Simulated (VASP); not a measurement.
All values below come from r2SCAN meta-GGA, VASP's PBE PAW potentials (set 64) (plane waves; VASP).

VASP input:

### KPOINTS
```
K-points
0
G
8 8 8
0 0 0
```

### INCAR
```
LMIXTAU = .TRUE.
METAGGA = R2SCAN
ALGO = Normal
LWAVE = .FALSE.
SYSTEM = CdS
LCHARG = .FALSE.
LASPH = .TRUE.   ! aspherical one-centre terms
ISIF = 2
EDIFF = 1E-7
LMAXMIX = 4   ! l cut-off of mixed one-centre charges
NELM = 100   ! most electronic steps
PREC = Accurate
LREAL = .FALSE.   ! projection in real space or not
SIGMA = 0.05
ENCUT = 480
ISMEAR = 0   ! Gaussian
```

**POSCAR**
```
CdS
1
    0.0000000000     2.9367531383     2.9367531383
    2.9367531383     0.0000000000     2.9367531383
    2.9367531383     2.9367531383     0.0000000000
Cd S
1 1
Direct
 -0.0042564013   0.0042564013   0.0042564013
  0.2500000000   0.2500000000   0.2500000000
```

POTCAR, in this order: Cd S (PBE.64 set). Program: vasp_std.

What VASP printed:

OUTCAR:
```
 ion  position               nearest neighbor table
   1  0.996  0.004  0.004-   2 2.53   2 2.53   2 2.56   2 2.56
   2  0.250  0.250  0.250-   1 2.53   1 2.53   1 2.56   1 2.56
  LATTYP: Found a face centered cubic cell.
 ALAT       =     5.8735062766
 Subroutine PRICEL returns:
 Original cell was already a primitive cell.
 Subroutine GETGRP returns: Found  4 space group operations
The static configuration has the point symmetry C_2v.
The dynamic configuration has the point symmetry C_2v.
 Subroutine INISYM returns: Found  4 space group operations
 Subroutine IBZKPT returns following result:
 Found     95 irreducible k-points:

 Following reciprocal coordinates:
            Coordinates               Weight
  0.000000  0.000000  0.000000      1.000000
  0.125000  0.000000  0.000000      4.000000
  0.000000  0.125000  0.000000      4.000000
  0.250000  0.000000  0.000000      4.000000
  0.000000  0.250000  0.000000      4.000000
  0.375000  0.000000  0.000000      4.000000
  0.000000  0.375000  0.000000      4.000000
  0.500000  0.000000  0.000000      2.000000
  0.000000  0.500000  0.000000      2.000000
  0.125000  0.125000  0.000000      4.000000
  0.000000  0.125000  0.125000      2.000000
  0.250000  0.125000  0.000000      8.000000
  0.000000  0.250000  0.125000      4.000000
  0.125000  0.000000  0.250000      8.000000
  0.125000 -0.125000 -0.125000      4.000000
  0.375000  0.125000  0.000000      8.000000
  0.000000  0.375000  0.125000      4.000000
  0.125000  0.000000  0.375000      8.000000
  0.250000 -0.125000 -0.125000      4.000000
  0.500000  0.125000  0.000000      8.000000
  0.000000  0.500000  0.125000      4.000000
  0.125000  0.000000  0.500000      8.000000
  0.375000 -0.125000 -0.125000      4.000000
 -0.375000  0.125000  0.000000      8.000000
...
```

**OSZICAR**
```
       N       E                     dE             d eps       ncg     rms          rms(c)
DAV:   1     0.799735047784E+02    0.79974E+02   -0.89052E+03  2526   0.120E+03
DAV:   2    -0.300694190455E+02   -0.11004E+03   -0.10541E+03  2865   0.293E+02
DAV:   3    -0.348418419187E+02   -0.47724E+01   -0.47595E+01  2935   0.641E+01
DAV:   4    -0.348754430704E+02   -0.33601E-01   -0.33596E-01  2805   0.540E+00
DAV:   5    -0.348759110562E+02   -0.46799E-03   -0.46798E-03  2965   0.612E-01    0.780E+00
DAV:   6    -0.294992454198E+02    0.53767E+01   -0.41568E+00  2500   0.337E+01    0.952E+00
DAV:   7    -0.296010411040E+02   -0.10180E+00   -0.47818E-01  2490   0.900E+00    0.540E+00
DAV:   8    -0.294919955963E+02    0.10905E+00   -0.40667E-01  2470   0.599E+00    0.127E+00
DAV:   9    -0.296633925006E+02   -0.17140E+00   -0.20730E-01  2480   0.436E+00    0.729E-01
DAV:  10    -0.296799338657E+02   -0.16541E-01   -0.12153E-02  2550   0.105E+00    0.315E-01
DAV:  11    -0.296815742999E+02   -0.16404E-02   -0.67125E-03  2585   0.938E-01    0.181E-01
DAV:  12    -0.296827116913E+02   -0.11374E-02   -0.25884E-03  2505   0.515E-01    0.118E-01
DAV:  13    -0.296836745239E+02   -0.96283E-03   -0.11492E-03  2510   0.388E-01    0.308E-02
DAV:  14    -0.296838190956E+02   -0.14457E-03   -0.42397E-05  2840   0.599E-02    0.562E-03
DAV:  15    -0.296838422564E+02   -0.23161E-04   -0.11071E-05  2625   0.330E-02    0.457E-03
DAV:  16    -0.296838450753E+02   -0.28189E-05   -0.41782E-06  2540   0.204E-02    0.417E-03
DAV:  17    -0.296838456866E+02   -0.61127E-06   -0.41351E-07  2600   0.723E-03    0.297E-03
DAV:  18    -0.296838459303E+02   -0.24369E-06   -0.44184E-07  2540   0.871E-03    0.733E-04
DAV:  19    -0.296838458653E+02    0.64933E-07   -0.17130E-07  2167   0.413E-03
   1 F= -.29683846E+02 E0= -.29683846E+02  d E =-.244526E-12
```

OUTCAR:
```
------------------------ aborting loop because EDIFF is reached ----------------------------------------
  FORCE on cell =-STRESS in cart. coord.  units (eV):
  Direction    XX          YY          ZZ          XY          YZ          ZX
  --------------------------------------------------------------------------------------
  Total        0.1313432      0.1368767      0.1368767      0.0000000      0.1640470      0.0000000
  in kB        4.1541848      4.3292027      4.3292027      0.0000000      5.1885562      0.0000000
  external PRESSURE =       4.2708634 kB  Pullay stress =       0.0000000 kB
  volume of cell :       50.66
      direct lattice vectors                 reciprocal lattice vectors
     0.000000000  2.936753138  2.936753138    -0.170256054  0.170256054  0.170256054
     2.936753138  0.000000000  2.936753138     0.170256054 -0.170256054  0.170256054
     2.936753138  2.936753138  0.000000000     0.170256054  0.170256054 -0.170256054
 POSITION                                       TOTAL-FORCE (eV/Angst)
 -----------------------------------------------------------------------------------
      0.02500      2.93675      2.93675        -0.122606      0.000000      0.000000
      1.46838      1.46838      1.46838         0.122606      0.000000      0.000000
 -----------------------------------------------------------------------------------
    total drift:                                0.001804     -0.000005     -0.000005
  FREE ENERGIE OF THE ION-ELECTRON SYSTEM (eV)
  ---------------------------------------------------
  free  energy   TOTEN  =       -29.6838458653 eV

  energy  without entropy=      -29.6838458653  energy(sigma->0) =      -29.68384587
```
(Selected blocks of OUTCAR.)

**OUTCAR**
```
 val. band max:        0.8801004097   @ k =   0.0000   0.0000   0.0000

 cond. band min:       2.4182986264   @ k =   0.0000   0.0000   0.0000


 Fermi energy:         1.1013642888

 k-point     1 :       0.0000    0.0000    0.0000
  band No.  band energies     occupation
      1     -11.8739      2.00000
      2      -7.0388      2.00000
      3      -7.0213      2.00000
      4      -7.0046      2.00000
      5      -6.5376      2.00000
      6      -6.5374      2.00000
      7       0.8654      2.00000
      8       0.8743      2.00000
      9       0.8801      2.00000
     10       2.4183      0.00000
     11       7.9466      0.00000
     12       7.9524      0.00000
     13       7.9609      0.00000

 k-point     2 :       0.1250    0.0000    0.0000
  band No.  band energies     occupation
      1     -11.8137      2.00000
      2      -7.0063      2.00000
      3      -6.9823      2.00000
      4      -6.9725      2.00000
      5      -6.5386      2.00000
      6      -6.5385      2.00000
      7      -0.1030      2.00000
      8       0.7469      2.00000
      9       0.7626      2.00000
     10       3.2181      0.00000
     11       7.6607      0.00000
     12       8.1426      0.00000
     13       8.1674      0.00000

 k-point     3 :       0.0000    0.1250    0.0000
  band No.  band energies     occupation
      1     -11.8146      2.00000
      2      -7.0163      2.00000
      3      -6.9968      2.00000
      4      -6.9511      2.00000
      5      -6.5382      2.00000
      6      -6.5378      2.00000
      7      -0.0842      2.00000
      8       0.7453      2.00000
      9       0.7628      2.00000
     10       3.2114      0.00000
     11       7.6444      0.00000
     12       8.1398      0.00000
     13       8.1649      0.00000

 k-point     4 :       0.2500    0.0000    0.0000
  band No.  band energies     occupation
      1     -11.6675      2.00000
      2      -6.9513      2.00000
      3      -6.9342      2.00000
...
```

The compound is CdS in the zinc blende structure, a metastable form; wurtzite is the usual one. This cell was strained or had an atom moved on purpose.
